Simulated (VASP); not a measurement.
Output of a VASP run:

### OUTCAR
```
 ion  position               nearest neighbor table
   1  0.000  0.500  0.324-
   2  0.500  0.000  0.441-
   3  0.000  0.500  0.559-
   4  0.500  0.000  0.676-
   5  0.000  0.500  0.441-
   6  0.500  0.000  0.324-
   7  0.000  0.500  0.676-
   8  0.500  0.000  0.559-
  LATTYP: Found a simple tetragonal cell.
 ALAT       =     4.7413196427
 C/A-ratio  =     6.0425485412
 Subroutine PRICEL returns:
 Original cell was already a primitive cell.
 Subroutine GETGRP returns: Found 16 space group operations
The static configuration has the point symmetry D_2d.
 The point group associated with its full space group is D_4h.
The dynamic configuration has the point symmetry D_2d.
 Subroutine INISYM returns: Found 16 space group operations
 Subroutine IBZKPT returns following result:
 Found      6 irreducible k-points:

 Following reciprocal coordinates:
            Coordinates               Weight
  0.000000  0.000000  0.000000      1.000000
  0.250000  0.000000  0.000000      4.000000
  0.500000  0.000000  0.000000      2.000000
  0.250000  0.250000  0.000000      4.000000
  0.500000  0.250000  0.000000      4.000000
  0.500000  0.500000  0.000000      1.000000
   k-points           NKPTS =      6   k-points in BZ     NKDIM =      6   number of bands    NBANDS=     38
   number of dos      NEDOS =    301   number of ions     NIONS =      8
   total plane-waves  NPLWV =  80640
   dimension x,y,z NGX =    24 NGY =   24 NGZ =  140
   dimension x,y,z NGXF=    48 NGYF=   48 NGZF=  280
   ions per type =               4   4
   PREC   = normal    normal or accurate (medium, high low for compatibility)
   ISTART =      0    job   : 0-new  1-cont  2-samecut
   ICHARG =      2    charge: 1-file 2-atom 10-const
   ISPIN  =      1    spin polarized calculation?
   LNONCOLLINEAR =      F non collinear calculations
   LSORBIT =      F    spin-orbit coupling
   INIWAV =      1    electr: 0-lowe 1-rand  2-diag
   ENCUT  =  400.0 eV  29.40 Ry    5.42 a.u.   7.73  7.73 46.72*2*pi/ulx,y,z
   NELM   =    100;   NELMIN=  4; NELMDL= -5     # of ELM steps
   EDIFF  = 0.1E-04   stopping-criterion for ELM
   LREAL  =      F    real-space projection
   NLSPLINE    = F    spline interpolate recip. space projectors
   LMAXMIX     =    4 max onsite mixed and CHGCAR
   VOSKOWN=      0    Vosko Wilk Nusair interpolation
   EDIFFG = -.3E-01   stopping-criterion for IOM
   NSW    =     50    number of steps for IOM
   NBLOCK =      1;   KBLOCK =     50    inner block; outer block
   IBRION =      2    ionic relax: 0-MD 1-quasi-New 2-CG
   NFREE  =      1    steps in history (QN), initial steepest desc. (CG)
   ISIF   =      2    stress and relaxation
   ISYM   =      2    0-nonsym 1-usesym 2-fastsym
   TEIN   =    0.0    initial temperature
   TEBEG  =    0.0;   TEEND  =   0.0 temperature during run
   SMASS  =  -3.00    Nose mass-parameter (am)
   PSTRESS=    0.0 pullay stress
   NELECT =      64.0000    total number of electrons
   EFERMI =   0.00;   METHOD = LEGACY
   ISMEAR =     0;   SIGMA  =   0.05  broadening in eV -4-tet -1-fermi 0-gaus
   IALGO  =     38    algorithm
   LDIAG  =      T    sub-space diagonalisation (order eigenvalues)
   IMIX   =      4    mixing-type and parameters
     AMIX     =   0.40;   BMIX     =  1.00
     AMIX_MAG =   1.60;   BMIX_MAG =  1.00
     AMIN     =   0.10
   GGA     = PE    functional components
   VOSKOWN =     0    Vosko Wilk Nusair interpolation
   LHFCALC =     F    Hartree Fock is set to
   LHFONE  =     F    Hartree Fock one center treatment
   AEXX    =    0.0000 exact exchange contribution
   IVDW    =     0    specifies the selected vdW correction
   LEPSILON=     F    determine dielectric tensor
   LRPA    =     F    only Hartree local field effects (RPA)
  energy-cutoff  :      400.00
  volume of cell :      644.05
...
```

OSZICAR:
```
...
DAV:  21    -0.245986291308E+02   -0.13654E-04   -0.61651E-07   330   0.294E-03    0.815E-04
DAV:  22    -0.245986588982E+02   -0.29767E-04   -0.16488E-06   306   0.360E-03    0.854E-04
DAV:  23    -0.245986661040E+02   -0.72057E-05   -0.64452E-07   330   0.257E-03
   1 F= -.24598666E+02 E0= -.24598666E+02  d E =-.245987E+02
       N       E                     dE             d eps       ncg     rms          rms(c)
DAV:   1    -0.245993414326E+02   -0.68253E-03   -0.10313E-01   480   0.127E+00    0.791E-02
DAV:   2    -0.245996015741E+02   -0.26014E-03   -0.29898E-03   510   0.264E-01    0.345E-02
DAV:   3    -0.245995978194E+02    0.37548E-05   -0.11799E-04   480   0.354E-02    0.238E-02
DAV:   4    -0.245995936158E+02    0.42035E-05   -0.97906E-06   300   0.199E-02
   2 F= -.24599594E+02 E0= -.24599594E+02  d E =-.927512E-03
       N       E                     dE             d eps       ncg     rms          rms(c)
DAV:   1    -0.245994520463E+02    0.14577E-03   -0.92485E-01   474   0.382E+00    0.233E-01
DAV:   2    -0.246017784537E+02   -0.23264E-02   -0.26737E-02   528   0.792E-01    0.105E-01
DAV:   3    -0.246017829798E+02   -0.45262E-05   -0.11091E-03   680   0.107E-01    0.743E-02
DAV:   4    -0.246017325574E+02    0.50422E-04   -0.75563E-05   518   0.534E-02    0.452E-02
DAV:   5    -0.246017146656E+02    0.17892E-04   -0.77134E-05   462   0.572E-02    0.156E-02
DAV:   6    -0.246017340169E+02   -0.19351E-04   -0.49172E-05   474   0.353E-02    0.729E-03
DAV:   7    -0.246017373119E+02   -0.32950E-05   -0.56924E-06   336   0.111E-02
   3 F= -.24601737E+02 E0= -.24601737E+02  d E =-.307121E-02
       N       E                     dE             d eps       ncg     rms          rms(c)
DAV:   1    -0.245939173646E+02    0.78167E-02   -0.37133E+00   456   0.766E+00    0.474E-01
DAV:   2    -0.246033753979E+02   -0.94580E-02   -0.10792E-01   528   0.159E+00    0.207E-01
DAV:   3    -0.246034310083E+02   -0.55610E-04   -0.44139E-03   680   0.215E-01    0.147E-01
DAV:   4    -0.246032538077E+02    0.17720E-03   -0.31300E-04   546   0.108E-01    0.894E-02
DAV:   5    -0.246031899837E+02    0.63824E-04   -0.29547E-04   530   0.112E-01    0.311E-02
DAV:   6    -0.246032495514E+02   -0.59568E-04   -0.16649E-04   554   0.670E-02    0.128E-02
DAV:   7    -0.246032620526E+02   -0.12501E-04   -0.21727E-05   418   0.212E-02    0.118E-02
DAV:   8    -0.246032737481E+02   -0.11695E-04   -0.26800E-06   312   0.104E-02    0.956E-03
DAV:   9    -0.246033486319E+02   -0.74884E-04   -0.53374E-05   406   0.430E-02    0.113E-02
DAV:  10    -0.246033598743E+02   -0.11242E-04   -0.11592E-05   346   0.150E-02    0.660E-03
DAV:  11    -0.246033751793E+02   -0.15305E-04   -0.24713E-06   318   0.597E-03    0.363E-03
DAV:  12    -0.246033961051E+02   -0.20926E-04   -0.34483E-06   332   0.663E-03    0.217E-03
DAV:  13    -0.246034018738E+02   -0.57687E-05   -0.17628E-06   330   0.445E-03
   4 F= -.24603402E+02 E0= -.24603402E+02  d E =-.473577E-02
       N       E                     dE             d eps       ncg     rms          rms(c)
DAV:   1    -0.246033816661E+02    0.14439E-04   -0.14602E-02   468   0.484E-01    0.308E-02
DAV:   2    -0.246034212943E+02   -0.39628E-04   -0.42532E-04   522   0.999E-02    0.124E-02
DAV:   3    -0.246034225035E+02   -0.12093E-05   -0.16868E-05   408   0.141E-02    0.858E-03
DAV:   4    -0.246034238165E+02   -0.13130E-05   -0.20995E-06   324   0.848E-03
   5 F= -.24603424E+02 E0= -.24603424E+02  d E =-.475771E-02
```

**OUTCAR**
```
------------------------ aborting loop because EDIFF is reached ----------------------------------------
  FORCE on cell =-STRESS in cart. coord.  units (eV):
  Direction    XX          YY          ZZ          XY          YZ          ZX
  --------------------------------------------------------------------------------------
  Total       -0.7293523     -0.7293523     -0.1337648      0.0000000      0.0000000     -0.0000000
  in kB       -1.8143878     -1.8143878     -0.3327626      0.0000000      0.0000000     -0.0000000
  external PRESSURE =      -1.3205127 kB  Pullay stress =       0.0000000 kB
  volume of cell :      644.05
      direct lattice vectors                 reciprocal lattice vectors
     4.741319643  0.000000000  0.000000000     0.210911745  0.000000000  0.000000000
     0.000000000  4.741319643  0.000000000     0.000000000  0.210911745  0.000000000
     0.000000000  0.000000000 28.649654091     0.000000000  0.000000000  0.034904435
 POSITION                                       TOTAL-FORCE (eV/Angst)
 -----------------------------------------------------------------------------------
      0.00000      2.37066      9.33285        -0.000000      0.000000      0.003907
      2.37066      0.00000     12.64246        -0.000000      0.000000     -0.026766
      0.00000      2.37066     16.00719         0.000000      0.000000      0.026766
      2.37066      0.00000     19.31681         0.000000      0.000000     -0.003907
      0.00000      2.37066     12.63936        -0.000000      0.000000      0.029049
      2.37066      0.00000      9.26927         0.000000     -0.000000      0.004650
      0.00000      2.37066     19.38039        -0.000000      0.000000     -0.004650
      2.37066      0.00000     16.01029         0.000000      0.000000     -0.029049
 -----------------------------------------------------------------------------------
    total drift:                                0.000000      0.000000      0.000000
  FREE ENERGIE OF THE ION-ELECTRON SYSTEM (eV)
  ---------------------------------------------------
  free  energy   TOTEN  =       -24.6034238165 eV

  energy  without entropy=      -24.6034238165  energy(sigma->0) =      -24.60342382

 reached required accuracy - stopping structural energy minimisation
```
(Selected blocks of OUTCAR.)

POSCAR:
```
KBr(100) slab
1
    4.7413196427     0.0000000000     0.0000000000
    0.0000000000     4.7413196427    -0.0000000000
   -0.0000000000    -0.0000000000    28.6496540905
K Br
4 4
Direct
  0.0000000000   0.5000000000   0.3244680000
  0.5000000000   0.0000000000   0.4414890000
  0.0000000000   0.5000000000   0.5585110000
  0.5000000000   0.0000000000   0.6755320000
  0.0000000000   0.5000000000   0.4414890000
  0.5000000000   0.0000000000   0.3244680000
  0.0000000000   0.5000000000   0.6755320000
  0.5000000000   0.0000000000   0.5585110000
```

Question: Write an INCAR and KPOINTS that could have produced this output.

Answer: Several could match; the one computed here: the input of the run itself, PBE GGA, plane waves, VASP's PBE PAW potentials (set 64).

**INCAR**
```
! general
SYSTEM  = KBr(100) slab
PREC    = Normal
ENCUT   = 400   ! plane-wave cut-off (eV)
LREAL   = .FALSE.   ! projection in real space or not
LASPH   = .TRUE.   ! aspherical one-centre terms

! electronic loop
EDIFF   = 1E-5   ! SCF stop (eV)
NELM    = 100   ! most electronic steps
NELMIN  = 4
ALGO    = Normal   ! blocked Davidson
LMAXMIX = 4

! smearing
ISMEAR  = 0   ! Gaussian
SIGMA   = 0.05

! functional
GGA     = PE

! ions
IBRION  = 2   ! conjugate gradients
NSW     = 50   ! most ionic steps
ISIF    = 2
EDIFFG  = -0.03   ! ionic stop

! output
LWAVE   = .TRUE.
LCHARG  = .FALSE.

! other
LDIPOL  = .TRUE.
IDIPOL  = 3
DIPOL   = 0.5 0.5 0.5
```

### KPOINTS
```
kpoints
0
G
  4 4 1
```

POTCAR, in this order: K_sv Br (PBE.64 set). Program: vasp_std.

The cell is a thin slab with vacuum, built from KBr (rock salt): (100) face.
